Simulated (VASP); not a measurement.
Method: PBE GGA, VASP's PBE PAW potentials (set 64) (plane waves; VASP 6.6.1).

Input for VASP

### INCAR
```
LMAXMIX = 4   ! l cut-off of mixed one-centre charges
NELM = 100   ! most electronic steps
EDIFF = 1E-5
LDIPOL = .True.
SYSTEM = Mo16Si
SIGMA = 0.1   ! width (eV)
LWAVE = .True.
PREC = Normal
ISMEAR = 1
EDIFFG = -0.03   ! ionic stop
ISIF = 2
LCHARG = .False.
ALGO = Normal   ! blocked Davidson
NSW = 50
GGA = PE
ENCUT = 400   ! plane-wave cut-off (eV)
LREAL = .False.
LASPH = .True.   ! aspherical one-centre terms
DIPOL = 0.5 0.5 0.5
NELMIN = 4
IBRION = 2
IDIPOL = 3
```

KPOINTS:
```
K-points
0
Gamma
 5 6 1
```

File POSCAR:
```
Mo16Si
1.0
  6.3028336435   0.0000000000   0.0000000000
  3.1514168217   4.4567766887   0.0000000000
  0.0000000000   0.0000000000  20.6914615183
Mo Si
16 1
Cartesian
 -0.0000000000   2.2283883443   7.0031492996
  3.1514168217   2.2283883443   7.0031492996
  1.5757084108   4.4567766887   7.0031492996
  4.7271252326   4.4567766887   7.0031492996
  0.0000000000   0.0000000000   9.2315369393
  3.1514168217   0.0000000000   9.2315369393
  1.5757084108   2.2283883443   9.2315369393
  4.7271252326   2.2283883443   9.2315369393
 -0.0000000000   2.2283883443  11.4599245790
  3.1514168217   2.2283883443  11.4599245790
  1.5757084108   4.4567766887  11.4599245790
  4.7271252326   4.4567766887  11.4599245790
  0.0000000000   0.0000000000  13.6883122187
  3.1514168217   0.0000000000  13.6883122187
  1.5757084108   2.2283883443  13.6883122187
  4.7271252326   2.2283883443  13.6883122187
  0.0000000000   0.0000000000  16.3395091830
```

POTCAR, in this order: Mo Si (PBE.64 set). Program: vasp_std.

The resulting files:

**OSZICAR**
```
...
DAV:   1    -0.169962384545E+03   -0.42825E-01   -0.31938E+01  1920   0.196E+01    0.117E+00
DAV:   2    -0.170125281864E+03   -0.16290E+00   -0.13720E+00  3056   0.362E+00    0.165E+00
DAV:   3    -0.170019712456E+03    0.10557E+00   -0.12643E+00  3232   0.371E+00    0.115E+00
DAV:   4    -0.169989937849E+03    0.29775E-01   -0.22857E-01  3408   0.163E+00    0.643E-01
DAV:   5    -0.169993148104E+03   -0.32103E-02   -0.12593E-01  2944   0.102E+00    0.549E-01
DAV:   6    -0.169985337464E+03    0.78106E-02   -0.37357E-02  2944   0.572E-01    0.206E-01
DAV:   7    -0.169985081270E+03    0.25619E-03   -0.86774E-03  3088   0.244E-01    0.122E-01
DAV:   8    -0.169984900628E+03    0.18064E-03   -0.27098E-03  3064   0.152E-01    0.737E-02
DAV:   9    -0.169984841154E+03    0.59475E-04   -0.81190E-04  3160   0.821E-02    0.398E-02
DAV:  10    -0.169984837663E+03    0.34908E-05   -0.26695E-04  3104   0.462E-02    0.245E-02
DAV:  11    -0.169984841550E+03   -0.38878E-05   -0.30865E-05  1664   0.202E-02
   6 F= -.16998484E+03 E0= -.16998457E+03  d E =-.140253E+00
       N       E                     dE             d eps       ncg     rms          rms(c)
DAV:   1    -0.170012996475E+03   -0.28159E-01   -0.26216E+01  1920   0.177E+01    0.982E-01
DAV:   2    -0.170042118684E+03   -0.29122E-01   -0.49371E-01  3000   0.215E+00    0.958E-01
DAV:   3    -0.170047743399E+03   -0.56247E-02   -0.24774E-01  3184   0.156E+00    0.793E-01
DAV:   4    -0.170042662361E+03    0.50810E-02   -0.29167E-01  3392   0.181E+00    0.682E-01
DAV:   5    -0.170027106300E+03    0.15556E-01   -0.99401E-02  3152   0.989E-01    0.329E-01
DAV:   6    -0.170025179498E+03    0.19268E-02   -0.19249E-02  2880   0.412E-01    0.135E-01
DAV:   7    -0.170025131051E+03    0.48447E-04   -0.43582E-03  3080   0.190E-01    0.110E-01
DAV:   8    -0.170024927840E+03    0.20321E-03   -0.16972E-03  3056   0.129E-01    0.403E-02
DAV:   9    -0.170024930893E+03   -0.30533E-05   -0.35198E-04  2832   0.586E-02    0.266E-02
DAV:  10    -0.170024924119E+03    0.67740E-05   -0.13944E-04  2728   0.375E-02    0.146E-02
DAV:  11    -0.170024928305E+03   -0.41863E-05   -0.21166E-05  1728   0.173E-02
   7 F= -.17002493E+03 E0= -.17002416E+03  d E =-.400868E-01
       N       E                     dE             d eps       ncg     rms          rms(c)
DAV:   1    -0.170025057886E+03   -0.13377E-03   -0.88291E-02  1928   0.103E+00    0.536E-02
DAV:   2    -0.170025131869E+03   -0.73983E-04   -0.12486E-03  3000   0.111E-01    0.451E-02
DAV:   3    -0.170025119619E+03    0.12250E-04   -0.36981E-04  3152   0.595E-02    0.315E-02
DAV:   4    -0.170025244922E+03   -0.12530E-03   -0.83425E-04  3344   0.953E-02    0.526E-02
DAV:   5    -0.170025116787E+03    0.12813E-03   -0.85277E-04  3288   0.980E-02    0.206E-02
DAV:   6    -0.170025107390E+03    0.93970E-05   -0.11108E-04  2456   0.330E-02    0.764E-03
DAV:   7    -0.170025108715E+03   -0.13254E-05   -0.10782E-05  1376   0.135E-02
   8 F= -.17002511E+03 E0= -.17002436E+03  d E =-.402672E-01
       N       E                     dE             d eps       ncg     rms          rms(c)
DAV:   1    -0.170033471991E+03   -0.83646E-02   -0.48547E+00  1920   0.768E+00    0.410E-01
DAV:   2    -0.170056337308E+03   -0.22865E-01   -0.17812E-01  3128   0.129E+00    0.583E-01
DAV:   3    -0.170040836513E+03    0.15501E-01   -0.14173E-01  3224   0.127E+00    0.358E-01
DAV:   4    -0.170038560966E+03    0.22755E-02   -0.15589E-02  3168   0.446E-01    0.207E-01
DAV:   5    -0.170038728586E+03   -0.16762E-03   -0.10416E-02  3000   0.300E-01    0.181E-01
DAV:   6    -0.170038115267E+03    0.61332E-03   -0.44912E-03  2984   0.194E-01    0.576E-02
DAV:   7    -0.170038131440E+03   -0.16173E-04   -0.82490E-04  2984   0.963E-02    0.421E-02
DAV:   8    -0.170038095247E+03    0.36193E-04   -0.36673E-04  3064   0.657E-02    0.195E-02
DAV:   9    -0.170038092768E+03    0.24782E-05   -0.77484E-05  2448   0.310E-02
   9 F= -.17003809E+03 E0= -.17003739E+03  d E =-.129841E-01
       N       E                     dE             d eps       ncg     rms          rms(c)
DAV:   1    -0.170038125479E+03   -0.30232E-04   -0.21070E-02  1944   0.506E-01    0.291E-02
DAV:   2    -0.170038342624E+03   -0.21714E-03   -0.13539E-03  3320   0.118E-01    0.575E-02
DAV:   3    -0.170038159957E+03    0.18267E-03   -0.11881E-03  3280   0.119E-01    0.244E-02
DAV:   4    -0.170038154284E+03    0.56726E-05   -0.87315E-05  2392   0.303E-02
  10 F= -.17003815E+03 E0= -.17003745E+03  d E =-.130456E-01
       N       E                     dE             d eps       ncg     rms          rms(c)
DAV:   1    -0.170040045218E+03   -0.18853E-02   -0.30692E+00  1920   0.609E+00    0.328E-01
DAV:   2    -0.170043617330E+03   -0.35721E-02   -0.50237E-02  3016   0.604E-01    0.260E-01
DAV:   3    -0.170045972357E+03   -0.23550E-02   -0.24136E-02  3440   0.489E-01    0.273E-01
DAV:   4    -0.170047894729E+03   -0.19224E-02   -0.57119E-02  3528   0.787E-01    0.315E-01
DAV:   5    -0.170043017732E+03    0.48770E-02   -0.22781E-02  3560   0.506E-01    0.832E-02
DAV:   6    -0.170042967527E+03    0.50205E-04   -0.21296E-03  3144   0.139E-01    0.364E-02
DAV:   7    -0.170042963387E+03    0.41404E-05   -0.26393E-04  3000   0.533E-02    0.178E-02
DAV:   8    -0.170042958416E+03    0.49706E-05   -0.58516E-05  2248   0.249E-02
  11 F= -.17004296E+03 E0= -.17004218E+03  d E =-.480413E-02
       N       E                     dE             d eps       ncg     rms          rms(c)
DAV:   1    -0.170042972903E+03   -0.95157E-05   -0.20272E-02  1920   0.495E-01    0.274E-02
DAV:   2    -0.170043007666E+03   -0.34764E-04   -0.40511E-04  3024   0.576E-02    0.272E-02
DAV:   3    -0.170043015241E+03   -0.75748E-05   -0.34784E-04  2744   0.640E-02    0.274E-02
DAV:   4    -0.170042991456E+03    0.23785E-04   -0.16871E-04  2528   0.453E-02    0.132E-02
DAV:   5    -0.170042987460E+03    0.39960E-05   -0.38676E-05  1936   0.225E-02
  12 F= -.17004299E+03 E0= -.17004221E+03  d E =-.483318E-02
       N       E                     dE             d eps       ncg     rms          rms(c)
DAV:   1    -0.170043302286E+03   -0.31083E-03   -0.19916E-01  1920   0.156E+00    0.728E-02
DAV:   2    -0.170043692276E+03   -0.38999E-03   -0.41205E-03  3048   0.187E-01    0.813E-02
DAV:   3    -0.170043638175E+03    0.54101E-04   -0.34303E-03  3312   0.199E-01    0.738E-02
DAV:   4    -0.170043461476E+03    0.17670E-03   -0.12015E-03  3408   0.116E-01    0.382E-02
DAV:   5    -0.170043435660E+03    0.25816E-04   -0.33950E-04  3016   0.596E-02    0.204E-02
DAV:   6    -0.170043429842E+03    0.58182E-05   -0.96660E-05  2624   0.306E-02
  13 F= -.17004343E+03 E0= -.17004264E+03  d E =-.442382E-03
       N       E                     dE             d eps       ncg     rms          rms(c)
DAV:   1    -0.170043429820E+03    0.58398E-05   -0.88659E-04  2024   0.104E-01    0.704E-03
DAV:   2    -0.170043430762E+03   -0.94161E-06   -0.13992E-05  1400   0.122E-02    0.465E-03
DAV:   3    -0.170043431711E+03   -0.94938E-06   -0.72145E-06  1264   0.106E-02    0.428E-03
DAV:   4    -0.170043431519E+03    0.19227E-06   -0.10354E-05  1272   0.134E-02
  14 F= -.17004343E+03 E0= -.17004264E+03  d E =-.444059E-03
       N       E                     dE             d eps       ncg     rms          rms(c)
DAV:   1    -0.170043534245E+03   -0.10253E-03   -0.91178E-02  1920   0.105E+00    0.523E-02
DAV:   2    -0.170043869757E+03   -0.33551E-03   -0.30029E-03  3112   0.156E-01    0.703E-02
DAV:   3    -0.170043698335E+03    0.17142E-03   -0.22895E-03  3352   0.164E-01    0.522E-02
DAV:   4    -0.170043629046E+03    0.69289E-04   -0.35280E-04  3120   0.684E-02    0.264E-02
DAV:   5    -0.170043628993E+03    0.53255E-07   -0.14621E-04  2864   0.361E-02    0.224E-02
DAV:   6    -0.170043621182E+03    0.78109E-05   -0.66265E-05  2272   0.235E-02
  15 F= -.17004362E+03 E0= -.17004285E+03  d E =-.189663E-03
```

**OUTCAR**
```
------------------------ aborting loop because EDIFF is reached ----------------------------------------
  FORCE on cell =-STRESS in cart. coord.  units (eV):
  Direction    XX          YY          ZZ          XY          YZ          ZX
  --------------------------------------------------------------------------------------
  Total      -14.3784828    -10.1523028     -0.1266912      0.0000000      0.0000000      0.0000000
  in kB      -39.6347167    -27.9851255     -0.3492280      0.0000000      0.0000000      0.0000000
  external PRESSURE =     -22.6563567 kB  Pullay stress =       0.0000000 kB
  volume of cell :      581.23
      direct lattice vectors                 reciprocal lattice vectors
     6.302833643  0.000000000  0.000000000     0.158658796 -0.112188704  0.000000000
     3.151416822  4.456776689  0.000000000     0.000000000  0.224377408  0.000000000
     0.000000000  0.000000000 20.691461518     0.000000000  0.000000000  0.048329114
 POSITION                                       TOTAL-FORCE (eV/Angst)
 -----------------------------------------------------------------------------------
      6.30283      2.23593      7.11882         0.000000     -0.008919     -0.001282
      3.15142      2.22085      7.11882        -0.000000      0.008919     -0.001282
      4.73827      0.00000      7.10596        -0.001665      0.000000      0.001641
      1.56456      0.00000      7.10596         0.001665     -0.000000      0.001641
      0.00000      0.00000      9.23570        -0.000000      0.000000     -0.007891
      3.15142      0.00000      9.24184        -0.000000      0.000000     -0.011015
      1.57571      2.22839      9.23191        -0.000000      0.000000      0.001311
      4.72713      2.22839      9.23191        -0.000000      0.000000      0.001311
      6.30283      2.22802     11.49769        -0.000000      0.000420      0.009415
      3.15142      2.22876     11.49769         0.000000     -0.000420      0.009415
      4.70130      0.00000     11.46462         0.020174     -0.000000      0.008686
      1.60153      0.00000     11.46462        -0.020174      0.000000      0.008686
      0.00000      0.00000     13.59770        -0.000000      0.000000     -0.021537
      3.15142      0.00000     13.61390        -0.000000      0.000000     -0.001825
      1.57571      2.22839     13.70390        -0.000000      0.000000      0.002477
      4.72713      2.22839     13.70390        -0.000000      0.000000      0.002477
      0.00000      0.00000     15.93628        -0.000000      0.000000     -0.002230
 -----------------------------------------------------------------------------------
    total drift:                               -0.000003     -0.000005     -0.002709
  FREE ENERGIE OF THE ION-ELECTRON SYSTEM (eV)
  ---------------------------------------------------
  free  energy   TOTEN  =      -170.0436211820 eV

  energy  without entropy=     -170.0412959410  energy(sigma->0) =     -170.04284610

 reached required accuracy - stopping structural energy minimisation
```
(Selected blocks of OUTCAR.)

File CONTCAR:
```
Mo16Si
   1.00000000000000
     6.3028336434999996    0.0000000000000000    0.0000000000000000
     3.1514168216999998    4.4567766886999998    0.0000000000000000
     0.0000000000000000    0.0000000000000000   20.6914615182999988
  Mo              Si
    16     1
Direct
     0.7491540100614261    0.5016919798771480    0.3440464967771777
     0.2508459899385740    0.4983080201228521    0.3440464967771777
     0.7517686197096763    0.0000000000000000    0.3434245374473205
     0.2482313802903237    0.0000000000000000    0.3434245374473205
     0.0000000000000000    0.0000000000000000    0.4463532354698395
     0.5000000000000000    0.0000000000000000    0.4466498119693321
     0.0000000000000000    0.5000000000000000    0.4461700376828119
     0.5000000000000000    0.5000000000000000    0.4461700376828119
     0.7500414833892065    0.4999170332215870    0.5556729784981069
     0.2499585166107935    0.5000829667784130    0.5556729784981069
     0.7459024109799979    0.0000000000000000    0.5540747015750448
     0.2540975890200020    0.0000000000000000    0.5540747015750448
     0.0000000000000000    0.0000000000000000    0.6571646410767069
     0.5000000000000000    0.0000000000000000    0.6579476117683131
     0.0000000000000000    0.5000000000000000    0.6622974785113654
     0.5000000000000000    0.5000000000000000    0.6622974785113654
     0.0000000000000000    0.0000000000000000    0.7701862387321519
```

The cell is a thin slab with vacuum, built from Mo (bcc): (110) face, Si adsorbed on top of a Mo atom. Symmetry keeps Si from sliding sideways, so the relaxed structure needn't be the most stable adsorption site.
